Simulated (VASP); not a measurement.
Computed with r2SCAN meta-GGA, VASP's PBE PAW potentials (set 64) (plane waves; VASP).

A VASP calculation is set up with these files.

### POSCAR
```
TaC
1.0
  0.0000000000   2.2459267157   2.2459267157
  2.2459267157   0.0000000000   2.2459267157
  2.2459267157   2.2459267157   0.0000000000
Ta C
1 1
Cartesian
  2.2459267157   2.2459267157   4.4918534314
  2.2459267157   2.2459267157   2.2459267157
```

File KPOINTS:
```
Automatic mesh
0
Gamma
13 13 13
0 0 0
```

### INCAR
```
! general
SYSTEM   =  TaC
PREC     =  Accurate
ENCUT    =  520   ! plane-wave cut-off (eV)
LREAL    =  .False.   ! projection in real space or not
LASPH    =  .True.   ! aspherical one-centre terms

! electronic loop
EDIFF    =  1E-6   ! SCF stop (eV)
NELM     =  100
ALGO     =  Normal   ! blocked Davidson
LMAXMIX  =  6
LMIXTAU  =  .True.

! smearing
ISMEAR   =  1   ! Methfessel-Paxton
SIGMA    =  0.1

! functional
METAGGA  =  R2SCAN

! ions
IBRION   =  2
NSW      =  60
ISIF     =  3
EDIFFG   =  -0.01   ! ionic stop

! output
LWAVE    =  .False.
LCHARG   =  .False.
```

POTCAR, in this order: Ta_pv C (PBE.64 set). Program: vasp_std.

Output

### OSZICAR
```
       N       E                     dE             d eps       ncg     rms          rms(c)
DAV:   1     0.372594617544E+02    0.37259E+02   -0.84871E+03  1848   0.136E+03
DAV:   2    -0.632982798988E+02   -0.10056E+03   -0.97029E+02  2122   0.321E+02
DAV:   3    -0.665018019945E+02   -0.32035E+01   -0.31505E+01  2423   0.516E+01
DAV:   4    -0.665509031852E+02   -0.49101E-01   -0.48586E-01  2209   0.578E+00
DAV:   5    -0.665518933706E+02   -0.99019E-03   -0.97810E-03  2397   0.623E-01    0.247E+01
DAV:   6    -0.592647016295E+02    0.72872E+01   -0.13117E+01  2047   0.354E+01    0.881E+00
DAV:   7    -0.597458992108E+02   -0.48120E+00   -0.38289E-01  1962   0.680E+00    0.518E+00
DAV:   8    -0.595683653490E+02    0.17753E+00   -0.31046E-01  2040   0.603E+00    0.112E+00
DAV:   9    -0.598562383651E+02   -0.28787E+00   -0.14734E-01  1944   0.409E+00    0.401E-01
DAV:  10    -0.598485764352E+02    0.76619E-02   -0.45808E-02  2128   0.185E+00    0.364E-01
DAV:  11    -0.598565163038E+02   -0.79399E-02   -0.71655E-03  2149   0.892E-01    0.165E-01
DAV:  12    -0.598581799926E+02   -0.16637E-02   -0.13472E-03  1935   0.441E-01    0.580E-02
DAV:  13    -0.598582112600E+02   -0.31267E-04   -0.30007E-04  2202   0.197E-01    0.366E-02
DAV:  14    -0.598582195688E+02   -0.83087E-05   -0.83899E-05  1938   0.112E-01    0.257E-02
DAV:  15    -0.598582475122E+02   -0.27943E-04   -0.24739E-05  2028   0.425E-02    0.466E-03
DAV:  16    -0.598582403561E+02    0.71561E-05   -0.37882E-06  1854   0.214E-02    0.149E-03
DAV:  17    -0.598582415563E+02   -0.12002E-05   -0.16587E-07   966   0.444E-03    0.844E-04
DAV:  18    -0.598582405666E+02    0.98975E-06   -0.50852E-08   963   0.269E-03
   1 F= -.59858241E+02 E0= -.59858114E+02  d E =-.598582E+02
       N       E                     dE             d eps       ncg     rms          rms(c)
DAV:   1    -0.599884603440E+02   -0.13022E+00   -0.61508E+00  1860   0.357E+01    0.499E+00
DAV:   2    -0.598505298615E+02    0.13793E+00   -0.22025E-01  1866   0.620E+00    0.187E+00
DAV:   3    -0.598242640075E+02    0.26266E-01   -0.94110E-02  1989   0.404E+00    0.440E-01
DAV:   4    -0.598273303802E+02   -0.30664E-02   -0.19182E-02  2143   0.121E+00    0.196E-01
DAV:   5    -0.598269999793E+02    0.33040E-03   -0.52321E-03  2181   0.591E-01    0.173E-01
DAV:   6    -0.598276799228E+02   -0.67994E-03   -0.31852E-03  2141   0.419E-01    0.448E-02
DAV:   7    -0.598281737243E+02   -0.49380E-03   -0.42672E-04  1869   0.253E-01    0.340E-02
DAV:   8    -0.598280176084E+02    0.15612E-03   -0.26105E-04  1911   0.184E-01    0.218E-02
DAV:   9    -0.598281799383E+02   -0.16233E-03   -0.93814E-05  1869   0.123E-01    0.100E-02
DAV:  10    -0.598281850539E+02   -0.51156E-05   -0.42160E-06  2040   0.188E-02    0.221E-03
DAV:  11    -0.598281838377E+02    0.12162E-05   -0.16094E-07   954   0.508E-03    0.160E-03
DAV:  12    -0.598281848565E+02   -0.10187E-05   -0.12523E-07   951   0.334E-03    0.415E-04
DAV:  13    -0.598281846046E+02    0.25188E-06   -0.26259E-08   951   0.170E-03
   2 F= -.59828185E+02 E0= -.59828046E+02  d E =0.300560E-01
       N       E                     dE             d eps       ncg     rms          rms(c)
DAV:   1    -0.599438356862E+02   -0.11565E+00   -0.31826E+00  1863   0.265E+01    0.351E+00
DAV:   2    -0.598741595031E+02    0.69676E-01   -0.11732E-01  1875   0.437E+00    0.129E+00
DAV:   3    -0.598627961765E+02    0.11363E-01   -0.40169E-02  1998   0.257E+00    0.245E-01
DAV:   4    -0.598478298243E+02    0.14966E-01   -0.52038E-02  2121   0.190E+00    0.288E-01
DAV:   5    -0.598637571402E+02   -0.15927E-01   -0.12277E-02  2022   0.104E+00    0.128E-01
DAV:   6    -0.598642752894E+02   -0.51815E-03   -0.21758E-03  2224   0.357E-01    0.364E-02
DAV:   7    -0.598644191445E+02   -0.14386E-03   -0.22244E-04  1872   0.179E-01    0.204E-02
DAV:   8    -0.598642977013E+02    0.12144E-03   -0.15283E-04  1908   0.148E-01    0.160E-02
DAV:   9    -0.598644386617E+02   -0.14096E-03   -0.86729E-05  1872   0.119E-01    0.423E-03
DAV:  10    -0.598644386884E+02   -0.26718E-07   -0.21857E-06  1698   0.147E-02
   3 F= -.59864439E+02 E0= -.59864308E+02  d E =-.619812E-02
```

File OUTCAR:
```
------------------------ aborting loop because EDIFF is reached ----------------------------------------
  FORCE on cell =-STRESS in cart. coord.  units (eV):
  Direction    XX          YY          ZZ          XY          YZ          ZX
  --------------------------------------------------------------------------------------
  Total       -0.0090381     -0.0090381     -0.0090381     -0.0000000      0.0000000     -0.0000000
  in kB       -0.6494791     -0.6494791     -0.6494791     -0.0000000      0.0000000     -0.0000000
  external PRESSURE =      -0.6494791 kB  Pullay stress =       0.0000000 kB
  volume of cell :       22.30
      direct lattice vectors                 reciprocal lattice vectors
     0.000000000  2.233899504  2.233899504    -0.223823856  0.223823856  0.223823856
     2.233899504  0.000000000  2.233899504     0.223823856 -0.223823856  0.223823856
     2.233899504  2.233899504  0.000000000     0.223823856  0.223823856 -0.223823856
 POSITION                                       TOTAL-FORCE (eV/Angst)
 -----------------------------------------------------------------------------------
      0.00000      0.00000      0.00000         0.000000      0.000000     -0.000000
      2.23390      2.23390      2.23390        -0.000000     -0.000000      0.000000
 -----------------------------------------------------------------------------------
    total drift:                                0.000000     -0.000000     -0.000000
  FREE ENERGIE OF THE ION-ELECTRON SYSTEM (eV)
  ---------------------------------------------------
  free  energy   TOTEN  =       -59.8644386884 eV

  energy  without entropy=      -59.8640478222  energy(sigma->0) =      -59.86430840

 reached required accuracy - stopping structural energy minimisation
```
(Selected blocks of OUTCAR.)

**CONTCAR**
```
TaC
   1.00000000000000
     0.0000000000000000    2.2338995037686100    2.2338995037686100
     2.2338995037686100    0.0000000000000000    2.2338995037686100
     2.2338995037686100    2.2338995037686100    0.0000000000000000
  Ta              C
     1     1
Direct
     0.0000000000000000    0.0000000000000000    0.0000000000000000
     0.5000000000000000    0.5000000000000000    0.5000000000000000
```

The structure was generated: TaC was put into the rock salt type (Fm-3m), which need not be its known phase. This run relaxes it. Symmetry was kept, so distortions that lower it aren't found. The start is the result of an earlier pass. The electron count is odd and the run is not spin-polarised, which forces a metal.
